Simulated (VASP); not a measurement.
Output of a VASP run:

**OSZICAR**
```
       N       E                     dE             d eps       ncg     rms          rms(c)
DAV:   1     0.747845888928E+03    0.74785E+03   -0.28249E+04  2184   0.260E+03
DAV:   2     0.965062606144E+02   -0.65134E+03   -0.62661E+03  1736   0.763E+02
DAV:   3    -0.342482488944E+02   -0.13075E+03   -0.12694E+03  2160   0.189E+02
DAV:   4    -0.421063532782E+02   -0.78581E+01   -0.78135E+01  2040   0.540E+01
DAV:   5    -0.423307519109E+02   -0.22440E+00   -0.22417E+00  2128   0.912E+00    0.123E+01
DAV:   6    -0.415149846192E+02    0.81577E+00   -0.18133E+00  2400   0.658E+00    0.808E+00
DAV:   7    -0.414608764580E+02    0.54108E-01   -0.53401E-01  2184   0.251E+00    0.177E+00
DAV:   8    -0.414522607249E+02    0.86157E-02   -0.57334E-02  2328   0.157E+00    0.363E-01
DAV:   9    -0.414517892720E+02    0.47145E-03   -0.66655E-03  1984   0.465E-01    0.154E-01
DAV:  10    -0.414518180380E+02   -0.28766E-04   -0.95642E-04  2272   0.135E-01    0.702E-02
DAV:  11    -0.414518152654E+02    0.27725E-05   -0.10848E-04  2344   0.719E-02    0.316E-02
DAV:  12    -0.414518114053E+02    0.38601E-05   -0.24291E-05  1952   0.230E-02    0.105E-02
DAV:  13    -0.414518117114E+02   -0.30611E-06   -0.36959E-06  1624   0.125E-02
   1 F= -.41451812E+02 E0= -.41451810E+02  d E =-.300910E-05
```

### OUTCAR
```
------------------------ aborting loop because EDIFF is reached ----------------------------------------
  FORCE on cell =-STRESS in cart. coord.  units (eV):
  Direction    XX          YY          ZZ          XY          YZ          ZX
  --------------------------------------------------------------------------------------
  Total       -5.4012595     -5.3166221     -5.8028418      0.0000000      0.0000000      0.0000000
  in kB      -48.1903338    -47.4351944    -51.7732736      0.0000000      0.0000000      0.0000000
  external PRESSURE =     -49.1329339 kB  Pullay stress =       0.0000000 kB
  volume of cell :      179.57
      direct lattice vectors                 reciprocal lattice vectors
    10.859449000  0.000000000  0.000000000     0.092085703  0.000000000  0.000000000
     0.000000000  3.629443000  0.000000000     0.000000000  0.275524371  0.000000000
     0.000000000  0.000000000  4.556149000     0.000000000  0.000000000  0.219483603
  FREE ENERGIE OF THE ION-ELECTRON SYSTEM (eV)
  ---------------------------------------------------
  free  energy   TOTEN  =       -41.4518117114 eV

  energy  without entropy=      -41.4518087023  energy(sigma->0) =      -41.45181021
```
(Selected blocks of OUTCAR.)

**POSCAR**
```
GeS
1
   10.8594490000     0.0000000000     0.0000000000
    0.0000000000     3.6294430000     0.0000000000
    0.0000000000     0.0000000000     4.5561490000
Ge S
4 4
Direct
  0.8722500000   0.2500000000   0.3668900000
  0.1277500000   0.7500000000   0.6331100000
  0.6277500000   0.7500000000   0.8668900000
  0.3722500000   0.2500000000   0.1331100000
  0.6548300000   0.2500000000   0.5147900000
  0.3451700000   0.7500000000   0.4852100000
  0.8451700000   0.7500000000   0.0147900000
  0.1548300000   0.2500000000   0.9852100000
```

### Question
Reconstruct the remaining input files.

### Answer
Several could match; the one computed here: the input of the run itself, LDA (Ceperley-Alder, Perdew-Zunger), plane waves, VASP's LDA PAW potentials (set 64).

File KPOINTS:
```
Automatic mesh
0
Gamma
2 5 4
0 0 0
```

INCAR:
```
! general
SYSTEM  = GeS
PREC    = Accurate
ENCUT   = 300
LREAL   = F
LASPH   = T

! electronic loop
EDIFF   = 1E-6
NELM    = 100
ALGO    = Normal
LMAXMIX = 4

! smearing
ISMEAR  = -1
SIGMA   = 0.05

! ions
ISIF    = 2

! output
LWAVE   = F
LCHARG  = F
```

POTCAR, in this order: Ge_d S (LDA.64 set). Program: vasp_std.

At this cut-off the stress carries a Pulay error, which pulls relaxed volumes low.

The structure comes from a computed database's GeS entry, a phase known from measurement. The cell was not relaxed at this level.
